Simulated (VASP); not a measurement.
Calculation: PBE GGA, VASP's PBE PAW potentials (set 64) (plane waves; VASP).

VASP input:

### KPOINTS
```
Regular mesh
0
gamma
 10 10 10
0 0 0
```

### INCAR
```
! general
SYSTEM  = Li2Se
PREC    = Accurate
ENCUT   = 400   ! plane-wave cut-off (eV)
LREAL   = F
LASPH   = T   ! aspherical one-centre terms

! electronic loop
EDIFF   = 1E-6
NELM    = 100
ALGO    = Normal
LMAXMIX = 4   ! l cut-off of mixed one-centre charges

! smearing
ISMEAR  = -1
SIGMA   = 0.05

! functional
GGA     = PE   ! PBE

! ions
IBRION  = 2   ! conjugate gradients
NSW     = 50
ISIF    = 2   ! forces and stress, cell fixed
EDIFFG  = -0.03

! output
LWAVE   = F
LCHARG  = F
```

File POSCAR:
```
Li2Se
1.0
  0.0000000000   2.9325950000   2.9325950000
  2.9325950000   0.0000000000   2.9325950000
  2.9325950000   2.9325950000   0.0000000000
Li Se
2 1
direct
  0.7530620000   0.7385440000   0.7382730000
  0.2185890000   0.2668240000   0.2580750000
  0.0283490000  -0.0053680000   0.0036510000
```

POTCAR, in this order: Li_sv Se (PBE.64 set). Program: vasp_std.

Output of the run:

**OUTCAR**
```
 ion  position               nearest neighbor table
   1  0.753  0.739  0.738-   3 2.46   3 2.49   3 2.52   3 2.70
   2  0.219  0.267  0.258-   3 2.43   3 2.47   3 2.53
   3  0.028  0.995  0.004-   2 2.43   1 2.46   2 2.47   1 2.49   1 2.52   2 2.53   1 2.70
  LATTYP: Found a face centered cubic cell.
 ALAT       =     5.8651900000
 Subroutine PRICEL returns:
 Original cell was already a primitive cell.
 Subroutine GETGRP returns: Found  1 space group operations
The static configuration has the point symmetry C_1 .
The dynamic configuration has the point symmetry C_1 .
 Subroutine INISYM returns: Found  1 space group operations
 Subroutine IBZKPT returns following result:
 Found    504 irreducible k-points:

 Following reciprocal coordinates:
            Coordinates               Weight
  0.000000  0.000000  0.000000      1.000000
  0.100000  0.000000  0.000000      2.000000
  0.000000  0.100000  0.000000      2.000000
  0.000000  0.000000  0.100000      2.000000
  0.100000  0.100000  0.100000      2.000000
  0.200000  0.000000  0.000000      2.000000
  0.000000  0.200000  0.000000      2.000000
  0.000000  0.000000  0.200000      2.000000
  0.200000  0.200000  0.200000      2.000000
  0.300000  0.000000  0.000000      2.000000
  0.000000  0.300000  0.000000      2.000000
  0.000000  0.000000  0.300000      2.000000
  0.300000  0.300000  0.300000      2.000000
  0.400000  0.000000  0.000000      2.000000
  0.000000  0.400000  0.000000      2.000000
  0.000000  0.000000  0.400000      2.000000
  0.400000  0.400000  0.400000      2.000000
  0.500000  0.000000  0.000000      1.000000
  0.000000  0.500000  0.000000      1.000000
  0.000000  0.000000  0.500000      1.000000
  0.500000  0.500000  0.500000      1.000000
  0.100000  0.100000  0.000000      2.000000
  0.000000  0.100000  0.100000      2.000000
  0.100000  0.000000  0.100000      2.000000
  0.200000  0.100000  0.000000      2.000000
  0.000000  0.200000  0.100000      2.000000
  0.100000  0.000000  0.200000      2.000000
  0.100000  0.100000 -0.100000      2.000000
  0.200000  0.100000  0.200000      2.000000
  0.100000  0.200000  0.000000      2.000000
  0.100000 -0.100000 -0.100000      2.000000
  0.200000  0.200000  0.100000      2.000000
  0.000000  0.100000  0.200000      2.000000
 -0.100000  0.100000 -0.100000      2.000000
  0.100000  0.200000  0.200000      2.000000
  0.200000  0.000000  0.100000      2.000000
  0.300000  0.100000  0.000000      2.000000
  0.000000  0.300000  0.100000      2.000000
  0.100000  0.000000  0.300000      2.000000
  0.100000  0.100000 -0.200000      2.000000
   k-points           NKPTS =    504   k-points in BZ     NKDIM =    504   number of bands    NBANDS=     10
   number of dos      NEDOS =    301   number of ions     NIONS =      3
   total plane-waves  NPLWV =  21952
   dimension x,y,z NGX =    28 NGY =   28 NGZ =   28
   dimension x,y,z NGXF=    56 NGYF=   56 NGZF=   56
   ions per type =               2   1
   PREC   = accura    normal or accurate (medium, high low for compatibility)
   ISTART =      0    job   : 0-new  1-cont  2-samecut
   ICHARG =      2    charge: 1-file 2-atom 10-const
   ISPIN  =      1    spin polarized calculation?
   LNONCOLLINEAR =      F non collinear calculations
   LSORBIT =      F    spin-orbit coupling
   INIWAV =      1    electr: 0-lowe 1-rand  2-diag
   ENCUT  =  400.0 eV  29.40 Ry    5.42 a.u.   6.76  6.76  6.76*2*pi/ulx,y,z
   NELM   =    100;   NELMIN=  2; NELMDL= -5     # of ELM steps
   EDIFF  = 0.1E-05   stopping-criterion for ELM
   LREAL  =      F    real-space projection
   NLSPLINE    = F    spline interpolate recip. space projectors
...
```

**OSZICAR**
```
       N       E                     dE             d eps       ncg     rms          rms(c)
DAV:   1     0.333519032506E+02    0.33352E+02   -0.50820E+03 10096   0.101E+03
DAV:   2    -0.535594242328E+01   -0.38708E+02   -0.37010E+02 12028   0.172E+02
DAV:   3    -0.111311364785E+02   -0.57752E+01   -0.57602E+01 19150   0.516E+01
DAV:   4    -0.112780944655E+02   -0.14696E+00   -0.14688E+00 13504   0.103E+01
DAV:   5    -0.112807346279E+02   -0.26402E-02   -0.26400E-02 15878   0.117E+00    0.295E+00
DAV:   6    -0.110870227760E+02    0.19371E+00   -0.32877E-01 10914   0.260E+00    0.185E+00
DAV:   7    -0.110710831350E+02    0.15940E-01   -0.16705E-01 13198   0.204E+00    0.774E-01
DAV:   8    -0.110785685565E+02   -0.74854E-02   -0.22402E-02 12244   0.107E+00    0.206E-01
DAV:   9    -0.110786146974E+02   -0.46141E-04   -0.13094E-03 14740   0.222E-01    0.915E-02
DAV:  10    -0.110789155472E+02   -0.30085E-03   -0.52752E-04 11114   0.155E-01    0.380E-02
DAV:  11    -0.110789199702E+02   -0.44230E-05   -0.31875E-05 14606   0.428E-02    0.655E-03
DAV:  12    -0.110789230293E+02   -0.30591E-05   -0.51154E-06 11310   0.168E-02    0.775E-04
DAV:  13    -0.110789229543E+02    0.75028E-07   -0.25108E-07  8938   0.439E-03
   1 F= -.11078923E+02 E0= -.11078923E+02  d E =-.110789E+02
       N       E                     dE             d eps       ncg     rms          rms(c)
DAV:   1    -0.111014991371E+02   -0.22576E-01   -0.31481E+00 10082   0.184E+01    0.280E-01
DAV:   2    -0.111056529808E+02   -0.41538E-02   -0.44525E-02 13164   0.196E+00    0.981E-02
DAV:   3    -0.111055364894E+02    0.11649E-03   -0.78746E-04 16088   0.238E-01    0.627E-02
DAV:   4    -0.111055113729E+02    0.25116E-04   -0.28429E-04 12486   0.114E-01    0.194E-02
DAV:   5    -0.111055164601E+02   -0.50871E-05   -0.23558E-05 12472   0.360E-02    0.770E-03
DAV:   6    -0.111055166136E+02   -0.15356E-06   -0.46832E-07 10266   0.602E-03
   2 F= -.11105517E+02 E0= -.11105517E+02  d E =-.265937E-01
       N       E                     dE             d eps       ncg     rms          rms(c)
DAV:   1    -0.111003741735E+02    0.51423E-02   -0.27891E+01 10080   0.546E+01    0.888E-01
DAV:   2    -0.111447880642E+02   -0.44414E-01   -0.47632E-01 13876   0.644E+00    0.312E-01
DAV:   3    -0.111437748307E+02    0.10132E-02   -0.93087E-03 15402   0.805E-01    0.201E-01
DAV:   4    -0.111434278925E+02    0.34694E-03   -0.28782E-03 12854   0.375E-01    0.602E-02
DAV:   5    -0.111434749634E+02   -0.47071E-04   -0.23510E-04 12712   0.122E-01    0.193E-02
DAV:   6    -0.111434771738E+02   -0.22104E-05   -0.87903E-06 17294   0.268E-02    0.121E-02
DAV:   7    -0.111434770723E+02    0.10155E-06   -0.29645E-06 11522   0.150E-02
   3 F= -.11143477E+02 E0= -.11143477E+02  d E =-.645541E-01
       N       E                     dE             d eps       ncg     rms          rms(c)
DAV:   1    -0.111434340323E+02    0.43142E-04   -0.14381E-01 10120   0.392E+00    0.596E-02
DAV:   2    -0.111436304436E+02   -0.19641E-03   -0.21008E-03 13506   0.425E-01    0.208E-02
DAV:   3    -0.111436235566E+02    0.68871E-05   -0.36142E-05 15670   0.495E-02    0.132E-02
DAV:   4    -0.111436221131E+02    0.14435E-05   -0.14193E-05 12782   0.251E-02    0.414E-03
DAV:   5    -0.111436223341E+02   -0.22102E-06   -0.11332E-06  8784   0.815E-03
   4 F= -.11143622E+02 E0= -.11143622E+02  d E =-.646994E-01
       N       E                     dE             d eps       ncg     rms          rms(c)
DAV:   1    -0.111460283875E+02   -0.24063E-02   -0.13435E+00 10084   0.126E+01    0.905E-02
DAV:   2    -0.111470486413E+02   -0.10203E-02   -0.10616E-02 11338   0.101E+00    0.425E-02
DAV:   3    -0.111470433040E+02    0.53373E-05   -0.23932E-04 17194   0.131E-01    0.261E-02
DAV:   4    -0.111470449881E+02   -0.16841E-05   -0.42953E-05 12372   0.491E-02    0.606E-03
DAV:   5    -0.111470459445E+02   -0.95636E-06   -0.40673E-06 13912   0.154E-02
   5 F= -.11147046E+02 E0= -.11147046E+02  d E =-.342361E-02
       N       E                     dE             d eps       ncg     rms          rms(c)
DAV:   1    -0.111463948686E+02    0.65012E-03   -0.37982E+00 10088   0.212E+01    0.155E-01
DAV:   2    -0.111493545648E+02   -0.29597E-02   -0.30814E-02 11362   0.173E+00    0.712E-02
DAV:   3    -0.111493446174E+02    0.99475E-05   -0.69508E-04 17190   0.224E-01    0.437E-02
DAV:   4    -0.111493503386E+02   -0.57213E-05   -0.11734E-04 12294   0.825E-02    0.102E-02
DAV:   5    -0.111493530253E+02   -0.26867E-05   -0.11340E-05 14084   0.265E-02    0.513E-03
DAV:   6    -0.111493529219E+02    0.10337E-06   -0.26812E-07  7326   0.455E-03
   6 F= -.11149353E+02 E0= -.11149353E+02  d E =-.573059E-02
       N       E                     dE             d eps       ncg     rms          rms(c)
DAV:   1    -0.111496709027E+02   -0.31788E-03   -0.21507E-01 10090   0.485E+00    0.696E-02
DAV:   2    -0.111499464732E+02   -0.27557E-03   -0.29458E-03 13338   0.510E-01    0.240E-02
DAV:   3    -0.111499370703E+02    0.94029E-05   -0.53828E-05 15726   0.603E-02    0.151E-02
DAV:   4    -0.111499350098E+02    0.20605E-05   -0.19008E-05 12904   0.292E-02    0.470E-03
DAV:   5    -0.111499353118E+02   -0.30191E-06   -0.15546E-06 11034   0.950E-03
   7 F= -.11149935E+02 E0= -.11149935E+02  d E =-.582390E-03
```

### OUTCAR
```
------------------------ aborting loop because EDIFF is reached ----------------------------------------
  FORCE on cell =-STRESS in cart. coord.  units (eV):
  Direction    XX          YY          ZZ          XY          YZ          ZX
  --------------------------------------------------------------------------------------
  Total        0.2081705      0.2080903      0.2079646      0.0026366     -0.0116481      0.0019098
  in kB        6.6121635      6.6096163      6.6056217      0.0837463     -0.3699808      0.0606607
  external PRESSURE =       6.6091338 kB  Pullay stress =       0.0000000 kB
  volume of cell :       50.44
      direct lattice vectors                 reciprocal lattice vectors
     0.000000000  2.932595000  2.932595000    -0.170497460  0.170497460  0.170497460
     2.932595000  0.000000000  2.932595000     0.170497460 -0.170497460  0.170497460
     2.932595000  2.932595000  0.000000000     0.170497460  0.170497460 -0.170497460
 POSITION                                       TOTAL-FORCE (eV/Angst)
 -----------------------------------------------------------------------------------
      4.39536      4.40013      4.40119         0.013933     -0.006366     -0.012800
      1.46875      1.46658      1.46731        -0.007057     -0.003116     -0.008317
      2.93367      2.93108      5.86188        -0.006876      0.009482      0.021117
 -----------------------------------------------------------------------------------
    total drift:                               -0.000030      0.000027     -0.000030
  FREE ENERGIE OF THE ION-ELECTRON SYSTEM (eV)
  ---------------------------------------------------
  free  energy   TOTEN  =       -11.1499353118 eV

  energy  without entropy=      -11.1499353118  energy(sigma->0) =      -11.14993531

 reached required accuracy - stopping structural energy minimisation
```
(Selected blocks of OUTCAR.)

### CONTCAR
```
Li2Se
   1.00000000000000
     0.0000000000000000    2.9325950000000001    2.9325950000000001
     2.9325950000000001    0.0000000000000000    2.9325950000000001
     2.9325950000000001    2.9325950000000001    0.0000000000000000
  Li              Se
     2     1
Direct
     0.7512038469634639    0.7495796567649695    0.7492170548450358
     0.2498025861390882    0.2505420447653294    0.2502925643623804
     0.9989935668974480    0.9998782984697011    0.0004893807925792
```

At this cut-off the stress carries a Pulay error, which pulls relaxed volumes low.

The structure comes from a computed database's Li2Se entry; how it stands against other phases isn't given here. In the starting cell atoms are displaced from their ideal sites. This run relaxes the ions in a fixed cell. The run is one of a series of settings (EDIFFG = -0.03, IBRION = 2, NSW = 50 against the base run), some of them coarse on purpose.
